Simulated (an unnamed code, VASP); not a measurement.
# Cu (Cu(311) slab) in two plane-wave programs, part 2 of 2

Wanted: the spread between two codes on one cell, functional and k mesh. The cell is taken from a series of runs on this material, whose earlier steps may have relaxed, scaled, displaced or heated it; both programs get it as it stands.

VASP 6.6.1 and the unnamed code.

So far: The starting structure; VASP: single point, r2SCAN.

## 3. The unnamed code: single point, r2SCAN

Level of this step: the unnamed code beside VASP: Kohn-Sham DFT, plane waves, r2SCAN (unnamed code).

The unnamed code runs on its default PAW (the set named soft_2) files.

The same cell, functional, mesh and smearing now go to the unnamed code, which takes its cutoff from its data sets.

Input file input.yaml:

```yaml
crystal:
  lattice:
    - [5.14067, 0.0, 0.0]
    - [-1.28517, 4.26242, 0.0]
    - [0.0, 0.0, 27.05593]
  atoms:
    - { symbol: Cu, position: [0.22701, 0.91068, 0.28231] }
    - { symbol: Cu, position: [0.09041, 0.36427, 0.31715] }
    - { symbol: Cu, position: [0.45283, 0.81382, 0.35893] }
    - { symbol: Cu, position: [0.31727, 0.27205, 0.39929] }
    - { symbol: Cu, position: [0.18129, 0.72747, 0.43921] }
    - { symbol: Cu, position: [0.0452, 0.18188, 0.48004] }
    - { symbol: Cu, position: [0.40934, 0.63631, 0.51996] }
    - { symbol: Cu, position: [0.27326, 0.09072, 0.56079] }
    - { symbol: Cu, position: [0.13728, 0.54613, 0.60071] }
    - { symbol: Cu, position: [0.00172, 0.00436, 0.64107] }
    - { symbol: Cu, position: [0.36414, 0.45391, 0.68285] }
    - { symbol: Cu, position: [0.22754, 0.9075, 0.71769] }
    - { symbol: Cu, position: [0.72701, 0.91068, 0.28231] }
    - { symbol: Cu, position: [0.59041, 0.36427, 0.31715] }
    - { symbol: Cu, position: [0.95283, 0.81382, 0.35893] }
    - { symbol: Cu, position: [0.81727, 0.27205, 0.39929] }
    - { symbol: Cu, position: [0.68129, 0.72747, 0.43921] }
    - { symbol: Cu, position: [0.5452, 0.18188, 0.48004] }
    - { symbol: Cu, position: [0.90934, 0.63631, 0.51996] }
    - { symbol: Cu, position: [0.77326, 0.09072, 0.56079] }
    - { symbol: Cu, position: [0.63728, 0.54613, 0.60071] }
    - { symbol: Cu, position: [0.50172, 0.00436, 0.64107] }
    - { symbol: Cu, position: [0.86414, 0.45391, 0.68285] }
    - { symbol: Cu, position: [0.72754, 0.9075, 0.71769] }
kpoints:
  mp_grid: { grid: [7, 8, 1] }
hamiltonian:
  xc: r2scan
scf:
  occupations: { method: fermi_dirac, width: 0.1 }
output:
  forces: true
```

Run with:

```
> dft run input.yaml --threads 6 --pin off --max-ram 102400MiB --backend cuda --events-out ev --progress --plain --runs-dir out
```

Numbers of over 12 decimals in the logs are rounded to 6 here.

The program printed:

```text
Warning: the atoms were moved onto the symmetric positions of the space group found under crystal.symmetry.tolerance 1.0e-5 (fractional; no operation is sought that the atoms, as they stand in a round, miss by more than twice it, and no atom is moved by as much as it), and the run uses the moved positions. Before a round's move an operation carried an atom to 5.87e-5 Å from where it should land, the largest such dist [...]
Engine: dft, x86_64-unknown-linux-gnu
Pseudopotentials: kind: paw
Pseudopotential: Cu, paw, valence charge 19, recommended cutoff 500 eV (meta_gga), Cu.paw
Functional definition: r2SCAN
  parameter k0 = 0.174
  parameter k1 = 0.065
  parameter a1 = 4.9479
  exchange = r2scan_x(k0 = k0, k1 = k1, a1 = a1)
  correlation = r2scan_c
device memory: the entry about to start is reckoned to put 14.2 GiB on a device that reports 78.0 GiB free
GPU FFT provider: cuFFT
GPU libraries: cuBLAS 13.8.2, cuFFT 12.4.0, cuSOLVER 12.3.4
Crystal: 24 atoms, lattice volume = 592.841 Å³
Basis set: ecut = 500 eV, 15011 PW (Γ), exchange–correlation on 160×144×800 points (64 copies of the dense FFT grid, shifted against one another)
Bands: 252, of which v1, the nominal top of the filled ones, is band 228 counted from 1 (227 counted from 0)
Symmetry: 4 space group operations
Space group: P-1 (ITA 2), of the structure as read, at distance tolerance 8.4e-5 Å
k-points: 29 of 56
Non-local potential: Cu, projectors of the file, l = 0: 3, l = 1: 2, l = 2: 3, l = 3: 1
PAW form: soft (Blöchl's): semilocal exchange-correlation on the pseudo side does not see the compensation charge
PAW frozen core: Cu, regenerated for the run's functional (the file was generated under x = pbe(κ = 0.804, μ = 0.219515), c = pbe(β = 0.066725))
PAW one-centre angular grid: Cu, 590 points (default); XC on 160 Gauss nodes
Initial density: superposition of atomic densities (neutral atoms: chi_scale 0, normalization atom), corrected by the library's trained network
Initial wavefunctions: pseudopotential atomic-orbital guess
GPU buffer pool allocated for 288000 grid points (all kernels)
GPU transforms: local potential and band sums: pruned to the plane-wave sphere, on 40×36×200
Functional: x = r2scan, c = r2scan; τ floored in thin density (d = 2e-4 eV/Å³)
SCF iter   1: F=—  HF=-159145.045680 eV  |F-HF|=—  |Δ(HF+E_count)|=         —  Δρ=2.91e-2  dr2=2.84e0  dr2_τ=2.29e-2  ethr=1.77e-3  ⟨swp⟩=6.0  Hψ=28656  notcnv=0  defer=23
preconditioner: auto → LDOS  [metal: Δε(μ)=0.007 eV  Ē_g=6.719 eV  σ=0.100 eV  W_gap=0.02  n_scr=174 (ndim 8)  ℏωp=24.8 eV  f_vac=0.486  D(μ)=6.65/eV (n_scr^D=22)  β→1.0]
SCF iter   2: F=—  HF=-159149.791698 eV  |F-HF|=—  |Δ(HF+E_count)|=    4.75e0  Δρ=8.15e-2  dr2=2.19e1  dr2_τ=1.08e-1  ethr=6.23e-4  ⟨swp⟩=3.0  Hψ=19537  notcnv=0  defer=275  recentre
SCF iter   3: F=—  HF=-159144.643854 eV  |F-HF|=—  |Δ(HF+E_count)|=    5.15e0  Δρ=9.69e-3  dr2=3.25e-1  dr2_τ=2.87e-3  ethr=6.23e-4  ⟨swp⟩=3.0  Hψ=19288  notcnv=0  defer=238
SCF iter   4: F=—  HF=-159144.581266 eV  |F-HF|=—  |Δ(HF+E_count)|=   6.26e-2  Δρ=1.76e-3  dr2=1.63e-2  dr2_τ=6.21e-5  ethr=7.13e-5  ⟨swp⟩=2.0  Hψ=12745  notcnv=0  defer=257
SCF iter   5: F=—  HF=-159144.584960 eV  |F-HF|=—  |Δ(HF+E_count)|=   3.69e-3  Δρ=3.69e-4  dr2=3.00e-3  dr2_τ=7.98e-6  ethr=3.58e-6  ⟨swp⟩=2.0  Hψ=10720  notcnv=0  defer=257
SCF iter   6: F=—  HF=-159144.591479 eV  |F-HF|=—  |Δ(HF+E_count)|=   6.52e-3  Δρ=4.34e-4  dr2=7.38e-4  dr2_τ=7.53e-6  ethr=6.58e-7  ⟨swp⟩=2.0  Hψ=10903  notcnv=0  defer=257
SCF iter   7: F=—  HF=-159144.579441 eV  |F-HF|=—  |Δ(HF+E_count)|=   1.20e-2  Δρ=1.48e-4  dr2=1.01e-4  dr2_τ=8.71e-7  ethr=1.62e-7  ⟨swp⟩=2.0  Hψ=10820  notcnv=0  defer=257
SCF iter   8: F=—  HF=-159144.579406 eV  |F-HF|=—  |Δ(HF+E_count)|=   3.51e-5  Δρ=5.85e-5  dr2=1.73e-5  dr2_τ=2.28e-7  ethr=2.22e-8  ⟨swp⟩=2.6  Hψ=11014  notcnv=0  defer=257
SCF iter   9: F=—  HF=-159144.583975 eV  |F-HF|=—  |Δ(HF+E_count)|=   4.57e-3  Δρ=2.38e-5  dr2=4.53e-6  dr2_τ=3.60e-8  ethr=3.79e-9  ⟨swp⟩=2.3  Hψ=10998  notcnv=0  defer=258
SCF iter  10: F=—  HF=-159144.583976 eV  |F-HF|=—  |Δ(HF+E_count)|=   1.29e-6  Δρ=1.39e-5  dr2=7.11e-7  dr2_τ=4.79e-9  ethr=9.94e-10  ⟨swp⟩=2.2  Hψ=10968  notcnv=0  defer=258
SCF iter  11: F=-159144.583976 eV  HF=-159144.583976 eV  |F-HF|=1.22e-7  |Δ(HF+E_count)|=   5.47e-8  Δρ=3.45e-6  dr2=5.42e-8  dr2_τ=1.06e-9  ethr=2.19e-11  ⟨swp⟩=3.0  Hψ=28978  notcnv=0
SCF 1 converged in 11 iterations: F = -159144.583976 eV  dr2 = 5.42e-8
  greatest PAW one-centre occupation: 1.000 electrons in one spin orbital (limit 2), on the Cu atom at site 23 (counted from 0), in its partial waves of l = 0
SCF converged after 11 iterations
Free energy (F): -159144.583976 eV
Harris-Foulkes:  -159144.583976 eV  (|F-HF|=1.22e-7)
Internal energy: -159144.351738 eV  (E = F + TS)
E sigma→0 (E₀):  -159144.467857 eV
Entropy (-TS):   -0.232237 eV (-9.677 meV/atom)
Fermi energy:    5.621209 eV
--- Per-component energies (eV) ---
  E_band       = -14190.398795
  E_kinetic    = 7184.691302
  E_local      = -1143495.851337  (includes V_loc(G=0)·N_el)
  E_nonlocal   = 9524.821740
  E_hartree    = 563601.784559
  E_xc         = -1993.885912
  E_vxc        = -2967.092621  (∫ρ·V_xc dr)
  E_paw        = -40311.134874  (= ΣΔE_a)
  E_vpaw       = -11854.770239  (= ΣTr[D̂ρ^β])
  E_aug_tail   = 0.003436  (compensation charges beyond the density's cutoff)
  E_vtau       = 214.222150  (kinetic-family band-sum trace: ∫τ·v_τ [+ j·A + Jᵃ·Aᵃ] dr)
  E_ewald      = 446352.445940
  E_core_change = -7.226592  (= ΣΔE_core)
  E_smearing   = -0.232237  (= −TS)
  E_closure    = -0.000000  (closes the sum)
  Σ components = -159144.583976   (vs F -159144.583976, Δ=0.00e0)
--- Forces (eV/Å), atoms counted from 1 ---
  atom   1  Cu     0.00051503     0.02429016     0.30746091
  atom   2  Cu     0.00093529    -0.00689407     0.12495677
  atom   3  Cu     0.00210339    -0.02305794    -0.00152993
  atom   4  Cu     0.00253882     0.00354669    -0.00086434
  atom   5  Cu     0.00148975     0.00283596     0.00874364
  atom   6  Cu     0.00128059    -0.00005694     0.01333219
  atom   7  Cu    -0.00128059     0.00005694    -0.01333219
  atom   8  Cu    -0.00148975    -0.00283596    -0.00874364
  atom   9  Cu    -0.00253882    -0.00354669     0.00086434
  atom  10  Cu    -0.00210339     0.02305794     0.00152993
  atom  11  Cu    -0.00093529     0.00689407    -0.12495677
  atom  12  Cu    -0.00051503    -0.02429016    -0.30746091
  atom  13  Cu     0.00051503     0.02429016     0.30746091
  atom  14  Cu     0.00093529    -0.00689407     0.12495677
  atom  15  Cu     0.00210339    -0.02305794    -0.00152993
  atom  16  Cu     0.00253882     0.00354669    -0.00086434
  atom  17  Cu     0.00148975     0.00283596     0.00874364
  atom  18  Cu     0.00128059    -0.00005694     0.01333219
  atom  19  Cu    -0.00128059     0.00005694    -0.01333219
  atom  20  Cu    -0.00148975    -0.00283596    -0.00874364
  atom  21  Cu    -0.00253882    -0.00354669     0.00086434
  atom  22  Cu    -0.00210339     0.02305794     0.00152993
  atom  23  Cu    -0.00093529     0.00689407    -0.12495677
  atom  24  Cu    -0.00051503    -0.02429016    -0.30746091
  max |Σ_I F_I| component: 1.11e-16 eV/Å
```

Run time: 12 s. Hardware: 1 × NVIDIA H100 80GB HBM3 with 6 threads of AMD EPYC 7R13 (Zen 3), shared host; peak memory 1.2 GiB.

The column dr2 measures how far the density is from self-consistency, as an energy; F and HF (Harris–Foulkes) agree once it is small.

## 4. Side by side

Known differences besides the potentials themselves: VASP keeps PBE cores, the unnamed code makes them for the functional; the data sets hold 456 valence electrons in the unnamed code (on its default PAW (the set named soft_2) files) and 264 in VASP; the cutoff is 500 eV in the unnamed code and 580 eV in VASP. Total energies have different zeros and are not compared.

Forces on 7 of the 24 atoms, those with the largest forces and the largest differences (eV/Å; atoms numbered as in POSCAR):

```tsv
atom	unnamed code x, y, z	VASP x, y, z
Cu1	0.001, 0.024, 0.307	-0.003, 0.013, 0.275
Cu11	-0.001, 0.007, -0.125	-0.006, -0.005, -0.119
Cu12	-0.001, -0.024, -0.307	-0.006, -0.018, -0.276
Cu13	0.001, 0.024, 0.307	-0.003, 0.013, 0.275
Cu14	0.001, -0.007, 0.125	-0.006, 0.002, 0.120
Cu23	-0.001, 0.007, -0.125	-0.006, -0.005, -0.119
Cu24	-0.001, -0.024, -0.307	-0.006, -0.018, -0.276
```

The forces differ by 9.9 meV/Å r.m.s., which is 13.8 % of the r.m.s. force of 0.071 eV/Å (both taken over all components). Where the cell holds vacuum, a pressure given here is an average over it and none of the material.

## 5. What came out

* r.m.s. force difference (single point, r2SCAN): 9.9 meV/Å

In words: The r.m.s. force difference is 9.9 meV/Å (single point, r2SCAN), within the 12 meV/Å picked in this series as the mark of a large difference. The data sets hold unlike numbers of valence electrons (456 in the unnamed code and 264 in VASP), so part of the differences may come from the potentials. Such differences can come from data sets, numerical settings and the points named under the comparisons, not from the functional's error against experiment.

[Lines on the potential files, build, host, timing and source positions are cut from VASP's logs without a mark.]

[Logs are printed without paths, hosts, clocks, repeated set-up lines and the standing remarks that a program may print on its own settings, such as how far it seeks lower states.]

[Hosts, paths, dates, database ids (printed as entryN), source tags and the programs' standing remarks are cut or masked in the printed files.]

[VASP runs that did not converge can be left out without a line of their own.]
